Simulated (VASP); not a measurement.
Output of a VASP run:

File OSZICAR:
```
...
   2 F= -.54849023E+02 E0= -.54845651E+02  d E =-.249142E-01
       N       E                     dE             d eps       ncg     rms          rms(c)
DAV:   1    -0.548466127097E+02    0.24159E-02   -0.52753E+00  1322   0.759E+00    0.169E-01
DAV:   2    -0.548562773944E+02   -0.96647E-02   -0.10253E-01  1842   0.200E+00    0.170E-01
DAV:   3    -0.548560968231E+02    0.18057E-03   -0.24568E-03  1346   0.786E-01    0.123E-01
DAV:   4    -0.548560365445E+02    0.60279E-04   -0.40113E-04  1428   0.368E-01    0.101E-01
DAV:   5    -0.548559252505E+02    0.11129E-03   -0.15047E-04  2067   0.262E-01    0.615E-02
DAV:   6    -0.548558726094E+02    0.52641E-04   -0.22174E-04  2331   0.274E-01    0.212E-02
DAV:   7    -0.548558667049E+02    0.59046E-05   -0.31316E-05  1008   0.107E-01
   3 F= -.54855867E+02 E0= -.54852322E+02  d E =-.317580E-01
       N       E                     dE             d eps       ncg     rms          rms(c)
DAV:   1    -0.548557981810E+02    0.74428E-04   -0.14399E-01  1314   0.125E+00    0.278E-02
DAV:   2    -0.548560454250E+02   -0.24724E-03   -0.25869E-03  1834   0.356E-01    0.305E-02
DAV:   3    -0.548560426410E+02    0.27840E-05   -0.10918E-04  1280   0.220E-01    0.204E-02
DAV:   4    -0.548560408090E+02    0.18320E-05   -0.11861E-05   717   0.694E-02
   4 F= -.54856041E+02 E0= -.54852480E+02  d E =-.319321E-01
       N       E                     dE             d eps       ncg     rms          rms(c)
DAV:   1    -0.548568128008E+02   -0.77016E-03   -0.60616E-01  1322   0.254E+00    0.433E-02
DAV:   2    -0.548578119364E+02   -0.99914E-03   -0.10201E-02  1825   0.765E-01    0.657E-02
DAV:   3    -0.548578122864E+02   -0.34999E-06   -0.64955E-04  1425   0.448E-01    0.411E-02
DAV:   4    -0.548578069110E+02    0.53754E-05   -0.89162E-05  1251   0.150E-01
   5 F= -.54857807E+02 E0= -.54854260E+02  d E =-.176610E-02
       N       E                     dE             d eps       ncg     rms          rms(c)
DAV:   1    -0.548531855114E+02    0.46268E-02   -0.54545E+00  1346   0.762E+00    0.148E-01
DAV:   2    -0.548623286305E+02   -0.91431E-02   -0.94839E-02  1841   0.247E+00    0.217E-01
DAV:   3    -0.548622027900E+02    0.12584E-03   -0.60561E-03  1384   0.149E+00    0.125E-01
DAV:   4    -0.548621437091E+02    0.59081E-04   -0.92831E-04  1381   0.468E-01    0.115E-01
DAV:   5    -0.548619108669E+02    0.23284E-03   -0.82405E-04  1816   0.152E-01    0.351E-02
DAV:   6    -0.548618966308E+02    0.14236E-04   -0.62105E-05  1332   0.233E-01    0.111E-02
DAV:   7    -0.548618966257E+02    0.50786E-08   -0.17503E-05   752   0.505E-02
   6 F= -.54861897E+02 E0= -.54858502E+02  d E =-.585582E-02
       N       E                     dE             d eps       ncg     rms          rms(c)
DAV:   1    -0.548279917069E+02    0.33905E-01   -0.21862E+01  1346   0.153E+01    0.346E-01
DAV:   2    -0.548682183529E+02   -0.40227E-01   -0.42060E-01  1882   0.643E+00    0.538E-01
DAV:   3    -0.548656722413E+02    0.25461E-02   -0.25650E-02  1544   0.377E+00    0.264E-01
DAV:   4    -0.548655599946E+02    0.11225E-03   -0.55329E-03  1326   0.809E-01    0.244E-01
DAV:   5    -0.548645136995E+02    0.10463E-02   -0.23215E-03  1673   0.551E-01    0.871E-02
DAV:   6    -0.548643973704E+02    0.11633E-03   -0.73952E-04  2169   0.268E-01    0.206E-02
DAV:   7    -0.548644010820E+02   -0.37115E-05   -0.78553E-05  1388   0.695E-02
   7 F= -.54864401E+02 E0= -.54861662E+02  d E =-.836027E-02
```

File OUTCAR:
```
------------------------ aborting loop because EDIFF is reached ----------------------------------------
  FORCE on cell =-STRESS in cart. coord.  units (eV):
  Direction    XX          YY          ZZ          XY          YZ          ZX
  --------------------------------------------------------------------------------------
  Total       -5.0992218     -5.0992218     -1.2683956      0.0000000     -0.0000000      0.0000000
  in kB      -15.8596977    -15.8596977     -3.9449885      0.0000000     -0.0000000      0.0000000
  external PRESSURE =     -11.8881279 kB  Pullay stress =       0.0000000 kB
  volume of cell :      515.13
      direct lattice vectors                 reciprocal lattice vectors
     5.135721472  0.000000000  0.000000000     0.194714609  0.000000000  0.000000000
     0.000000000  5.135721472  0.000000000     0.000000000  0.194714609  0.000000000
     0.000000000  0.000000000 19.530648061     0.000000000  0.000000000  0.051201578
 POSITION                                       TOTAL-FORCE (eV/Angst)
 -----------------------------------------------------------------------------------
      1.28393      1.28393      7.09052        -0.000000      0.000000     -0.010577
      3.85179      1.28393      7.09052        -0.000000      0.000000     -0.010577
      1.28393      3.85179      7.09052        -0.000000     -0.000000     -0.010577
      3.85179      3.85179      7.09052         0.000000     -0.000000     -0.010577
      0.00000      0.00000      8.84928        -0.000000      0.000000     -0.001218
      2.56786      0.00000      8.84928         0.000000     -0.000000     -0.001218
      5.13572      2.56786      8.84928        -0.000000     -0.000000     -0.001218
      2.56786      2.56786      8.84928        -0.000000      0.000000     -0.001218
      1.28393      1.28393     10.68137        -0.000000     -0.000000      0.001218
      3.85179      1.28393     10.68137         0.000000      0.000000      0.001218
      1.28393      3.85179     10.68137        -0.000000     -0.000000      0.001218
      3.85179      3.85179     10.68137         0.000000     -0.000000      0.001218
      0.00000      0.00000     12.44013        -0.000000      0.000000      0.010577
      2.56786      0.00000     12.44013         0.000000      0.000000      0.010577
      5.13572      2.56786     12.44013         0.000000     -0.000000      0.010577
      2.56786      2.56786     12.44013         0.000000     -0.000000      0.010577
 -----------------------------------------------------------------------------------
    total drift:                                0.000000      0.000000      0.000000
  FREE ENERGIE OF THE ION-ELECTRON SYSTEM (eV)
  ---------------------------------------------------
  free  energy   TOTEN  =       -54.8644010820 eV

  energy  without entropy=      -54.8561848888  energy(sigma->0) =      -54.86166235

 reached required accuracy - stopping structural energy minimisation
```
(Selected blocks of OUTCAR.)

File POSCAR:
```
Cu16
1
    5.1357214723     0.0000000000     0.0000000000
    0.0000000000     5.1357214723     0.0000000000
    0.0000000000     0.0000000000    19.5306480613
Cu
16
Direct
  0.2500000000   0.2500000000   0.3605460000
  0.7500000000   0.2500000000   0.3605460000
  0.2500000000   0.7500000000   0.3605460000
  0.7500000000   0.7500000000   0.3605460000
  0.0000000000   0.0000000000   0.4535150000
  0.5000000000   0.0000000000   0.4535150000
  0.0000000000   0.5000000000   0.4535150000
  0.5000000000   0.5000000000   0.4535150000
  0.2500000000   0.2500000000   0.5464850000
  0.7500000000   0.2500000000   0.5464850000
  0.2500000000   0.7500000000   0.5464850000
  0.7500000000   0.7500000000   0.5464850000
  0.0000000000   0.0000000000   0.6394540000
  0.5000000000   0.0000000000   0.6394540000
  0.0000000000   0.5000000000   0.6394540000
  0.5000000000   0.5000000000   0.6394540000
```

Task: Reconstruct the remaining input files.

Result: One answer among several that fit: the input of the run itself, PBE GGA, plane waves, VASP's PBE PAW potentials (set 64).

**KPOINTS**
```
Automatic
0
Gamma
 5 5 1
```

### INCAR
```
! general
SYSTEM  = Cu16
PREC    = Normal
ENCUT   = 400
LREAL   = F
LASPH   = T

! electronic loop
EDIFF   = 1E-5
NELM    = 100
NELMIN  = 4
ALGO    = Normal
LMAXMIX = 4

! smearing
ISMEAR  = 1
SIGMA   = 0.1

! functional
GGA     = PE

! ions
IBRION  = 2
NSW     = 50
ISIF    = 2
EDIFFG  = -0.03

! output
LWAVE   = T
LCHARG  = F

! other
LDIPOL  = T
IDIPOL  = 3
DIPOL   = 0.5 0.5 0.5
```

POTCAR, in this order: Cu (PBE.64 set). Program: vasp_std.

The cell is a thin slab with vacuum, built from Cu (fcc): (100) face.
